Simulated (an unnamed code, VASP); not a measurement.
# Re (Re(10-10)): VASP beside the unnamed code, part 2 of 2

Aim: how closely do two programs agree when they are given the same cell, functional and k mesh?  The structure shown is the end of the VASP relaxation below.

VASP 6.6.1 and the unnamed code.

So far: Starting point; VASP: relaxation, PBE.

In doubt: too few empty bands were carried (in some of the runs), so the values of those runs are not to be relied on.

## 3. The unnamed code: single point, PBE

Level of this step: the unnamed code beside VASP: Kohn-Sham DFT, plane waves, PBE (unnamed code).

The unnamed code runs on its default PAW (the set named soft_2) files.

The same cell, functional, mesh and smearing now go to the unnamed code, which takes its cutoff from its data sets.

Input file input.yaml:

```yaml
crystal:
  lattice:
    - [2.77395907, 0.0, 0.0]
    - [0.0, 4.48094722, 0.0]
    - [0.0, 0.0, 27.81236814]
  atoms:
    - { symbol: Re, position: [0.0, 0.0, 0.27395177] }
    - { symbol: Re, position: [0.5, 0.0, 0.35567688] }
    - { symbol: Re, position: [0.5, 0.5, 0.29781155] }
    - { symbol: Re, position: [0.0, 0.0, 0.44242531] }
    - { symbol: Re, position: [0.0, 0.5, 0.38386581] }
    - { symbol: Re, position: [0.5, 0.0, 0.52920899] }
    - { symbol: Re, position: [0.5, 0.5, 0.47079101] }
    - { symbol: Re, position: [0.0, 0.0, 0.61613419] }
    - { symbol: Re, position: [0.0, 0.5, 0.55757469] }
    - { symbol: Re, position: [0.5, 0.0, 0.70218845] }
    - { symbol: Re, position: [0.5, 0.5, 0.64432312] }
    - { symbol: Re, position: [0.0, 0.5, 0.72604823] }
hamiltonian:
  xc: pbe
  pseudopotentials: { kind: paw }
kpoints:
  mp_grid: { grid: [11, 7, 1] }
scf:
  occupations: { method: methfessel_paxton, width: 0.15 }
  n_extra_bands: 7
output:
  forces: true
  eigenvalues: true
```

Started as:

```
> dft run input.yaml --threads 4 --pin off --max-ram 9216MiB --backend cpu --events-out ev --progress --plain --runs-dir out
```

Numbers of over 12 decimals in the logs are rounded to 6 here.

The log of the run:

```text
scf.n_extra_bands = 7 over 90 filled bands (N_el = 180.0): the run solves 97 bands
Engine: dft, aarch64-unknown-linux-gnu
Pseudopotentials: kind: paw
Pseudopotential: Re, paw, valence charge 15, recommended cutoff 420 eV (normal), Re.paw
Functional definition: PBE
  parameter kappa = 0.804
  parameter beta = 0.066725
  exchange = pbe_x(kappa = kappa, mu = beta*pi^2/3)
  correlation = pbe_c(beta = beta)
Crystal: 12 atoms, lattice volume = 345.707 Å³
Basis set: ecut = 420 eV, 6791 PW (Γ), exchange–correlation on 40×60×384 points (8 copies of the dense FFT grid, shifted against one another)
Bands: 97, of which v1, the nominal top of the filled ones, is band 90 counted from 1 (89 counted from 0)
Symmetry: 8 space group operations
Space group: Pmma (ITA 51), of the structure as read, at distance tolerance 7.0e-5 Å
k-points: 24 of 77
Non-local potential: Re, projectors of the file, l = 0: 3, l = 1: 2, l = 2: 2, l = 3: 1
PAW form: soft (Blöchl's): semilocal exchange-correlation on the pseudo side does not see the compensation charge
PAW one-centre angular grid: Re, 590 points (default); XC on 64 Gauss nodes
Initial density: superposition of atomic densities (neutral atoms: chi_scale 0, normalization atom), corrected by the library's trained network
Initial wavefunctions: pseudopotential atomic-orbital guess
Functional: x = pbe(κ = 0.804, μ = 0.219515), c = pbe(β = 0.066725)
SCF iter   1: F=—  HF=-130412.425782 eV  |F-HF|=—  |Δ(HF+E_count)|=         —  Δρ=9.34e-3  dr2=2.62e0  ethr=1.77e-3  ⟨swp⟩=8.7  Hψ=11576  notcnv=0
preconditioner: auto → LDOS  [metal: Δε(μ)=0.030 eV  Ē_g=4.010 eV  σ=0.150 eV  W_gap=0.17  n_scr=72 (ndim 8)  ℏωp=18.3 eV  f_vac=0.432  D(μ)=11.44/eV (n_scr^D=72)  β→1.0]
SCF iter   2: F=—  HF=-130412.363379 eV  |F-HF|=—  |Δ(HF+E_count)|=   6.24e-2  S|Δr|=    0.00e0  Δρ=2.60e-3  dr2=4.90e-2  ethr=1.46e-3  ⟨swp⟩=1.6  Hψ=2915  notcnv=0  defer=4
SCF iter   3: F=—  HF=-130412.367411 eV  |F-HF|=—  |Δ(HF+E_count)|=   4.03e-3  S|Δr|=    0.00e0  Δρ=9.28e-4  dr2=1.04e-2  ethr=2.72e-5  ⟨swp⟩=2.6  Hψ=4176  notcnv=0  defer=4
SCF iter   4: F=—  HF=-130412.366036 eV  |F-HF|=—  |Δ(HF+E_count)|=   1.37e-3  S|Δr|=    0.00e0  Δρ=3.00e-4  dr2=6.90e-4  ethr=5.78e-6  ⟨swp⟩=3.0  Hψ=4479  notcnv=0  defer=4
SCF iter   5: F=—  HF=-130412.366022 eV  |F-HF|=—  |Δ(HF+E_count)|=   1.47e-5  S|Δr|=    0.00e0  Δρ=1.12e-4  dr2=9.28e-5  ethr=3.84e-7  ⟨swp⟩=2.6  Hψ=4215  notcnv=0  defer=4
SCF iter   6: F=—  HF=-130412.366293 eV  |F-HF|=—  |Δ(HF+E_count)|=   2.71e-4  S|Δr|=    0.00e0  Δρ=4.46e-5  dr2=2.36e-5  ethr=5.16e-8  ⟨swp⟩=2.5  Hψ=4021  notcnv=0  defer=2
SCF iter   7: F=—  HF=-130412.366296 eV  |F-HF|=—  |Δ(HF+E_count)|=   3.14e-6  S|Δr|=    0.00e0  Δρ=1.60e-5  dr2=2.43e-6  ethr=1.31e-8  ⟨swp⟩=2.4  Hψ=3499  notcnv=0
SCF iter   8: F=—  HF=-130412.366296 eV  |F-HF|=—  |Δ(HF+E_count)|=   2.47e-7  S|Δr|=    0.00e0  Δρ=4.37e-6  dr2=1.07e-7  ethr=1.35e-9  ⟨swp⟩=3.1  Hψ=4271  notcnv=0
SCF iter   9: F=-130412.366296 eV  HF=-130412.366296 eV  |F-HF|=2.70e-8  |Δ(HF+E_count)|=   1.14e-7  S|Δr|=    0.00e0  Δρ=1.51e-6  dr2=9.03e-9  ethr=5.56e-11  ⟨swp⟩=9.6  Hψ=9779  notcnv=0
SCF 1 converged in 9 iterations: F = -130412.366296 eV  dr2 = 9.03e-9
  greatest PAW one-centre occupation: 1.000 electrons in one spin orbital (limit 2), on the Re atom at site 10 (counted from 0), in its partial waves of l = 0
SCF converged after 9 iterations
Stability not checked: this state was not tested for a lower state beside it, because cold or Methfessel-Paxton smearing, or corrected tetrahedra, fill the levels in a way that the test cannot read (fill_not_monotonic; see scf.lower_state_search)
Free energy (F): -130412.366296 eV
Harris-Foulkes:  -130412.366296 eV  (|F-HF|=2.70e-8)
Internal energy: -130412.362604 eV  (E = F + TS)
E sigma→0 (E₀):  -130412.365373 eV
Entropy (-TS):   -0.003692 eV (-0.308 meV/atom)
Fermi energy:    10.079568 eV
Step filling:    the computed levels leave a gap of 0.0021 eV = 0.0 smearing widths at the electron count; against every level under it full and every level over it empty, smearing changes F+E_penalty+E_count by -1.112 meV and its σ→0 estimate by -0.189 meV
--- Per-component energies (eV) ---
  E_band       = -3358.594500
  E_kinetic    = 6473.988404
  E_local      = -268462.075283  (includes V_loc(G=0)·N_el)
  E_nonlocal   = 587.597384
  E_hartree    = 131700.067300
  E_xc         = -4838.287543
  E_vxc        = -3636.486370  (∫ρ·V_xc dr)
  E_paw        = -103908.295469  (= ΣΔE_a)
  E_vpaw       = -1721.731887  (= ΣTr[D̂ρ^β])
  E_aug_tail   = -0.000910  (compensation charges beyond the density's cutoff)
  E_ewald      = 108034.643514
  E_smearing   = -0.003692  (= −TS)
  E_closure    = 0.000000  (closes the sum)
  Σ components = -130412.366296   (vs F -130412.366296, Δ=0.00e0)
--- Forces (eV/Å), atoms counted from 1 ---
  atom   1  Re     0.00000000    -0.00000000    -0.06204844
  atom   2  Re     0.00000000     0.00000000     0.09672975
  atom   3  Re     0.00000000     0.00000000     0.01324669
  atom   4  Re     0.00000000     0.00000000     0.00774481
  atom   5  Re     0.00000000     0.00000000     0.01307705
  atom   6  Re     0.00000000    -0.00000000    -0.02170086
  atom   7  Re     0.00000000     0.00000000     0.02170086
  atom   8  Re     0.00000000    -0.00000000    -0.01307705
  atom   9  Re     0.00000000    -0.00000000    -0.00774481
  atom  10  Re     0.00000000    -0.00000000    -0.01324669
  atom  11  Re     0.00000000    -0.00000000    -0.09672975
  atom  12  Re     0.00000000     0.00000000     0.06204844
  max |Σ_I F_I| component: 0.00e0 eV/Å
--- Band table (eV; the first three rows and the last of 24) ---
  k-point 0: bands = [... 86 lower, 9.3899, 9.4923, 9.5770, 9.6513, 9.6937, 9.7534, 9.9978, 10.0501, ... 3 higher]
  k-point 1: bands = [... 86 lower, 9.4428, 9.5118, 9.7572, 9.8307, 10.0066, 10.2785, 10.2917, 10.3137, ... 3 higher]
  k-point 2: bands = [... 86 lower, 9.2933, 9.3215, 9.7272, 9.8816, 9.9253, 10.1545, 10.3146, 10.6454, ... 3 higher]
  k-point 23: bands = [... 86 lower, 10.4424, 10.5653, 10.7032, 10.7271, 10.8299, 10.9313, 11.2831, 11.4275, ... 3 higher]
```

It took 37 s on 4 threads of Arm Neoverse N1, shared host; peak memory 1.3 GiB.

In the SCF lines HF is the Harris–Foulkes energy and dr2 the Hartree energy of the density residual, in eV; the loop may stop once dr2 is under the threshold and the program's other checks hold. Hψ counts applications of the Hamiltonian.

## 4. Side by side

Known differences besides the PAW data sets themselves: the data sets hold 180 valence electrons in the unnamed code (default PAW (the set named soft_2) files) and 84 in VASP; the cutoff is 420 eV in the unnamed code and 320 eV in VASP (PREC = Normal). Total energies have different zeros and are not compared.

At this near-relaxed geometry the largest component of a force difference is 70 meV/Å.

## 5. What moves the difference

The difference is large enough to ask for its cause, so further runs change the set-up of one program at a time, as the table lists.

```csv
run,r.m.s. force difference (meV/Å)
as above,23
The unnamed code's larger PAW set (cutoff 660 eV),26
norm-conserving potentials (cutoff 980 eV),27
```

## 6. What came out

```yaml
r_m_s_force_difference_single_point_pbe: 23 meV/Å
```

What this shows: The r.m.s. force difference is 23 meV/Å (single point, PBE), beyond the 12 meV/Å picked in this series as the mark of a large difference. For single point, PBE: no further run halves the r.m.s. force difference; only the unnamed code's side was varied, and the unnamed code's runs with other potentials lie closer to each other than to VASP, which for this quantity points to VASP's side; this was not tested here. How closely two codes agree says nothing of how well the functional describes the real material.

[Lines on the potential files, build, host, timing and source positions are cut from VASP's logs without a mark.]

[Logs are printed without paths, hosts, clocks, repeated set-up lines and the standing remarks that a program may print on its own settings, such as how far it seeks lower states.]

[Hosts, paths, dates, database ids (printed as entryN), source tags and the programs' standing remarks are cut or masked in the printed files.]
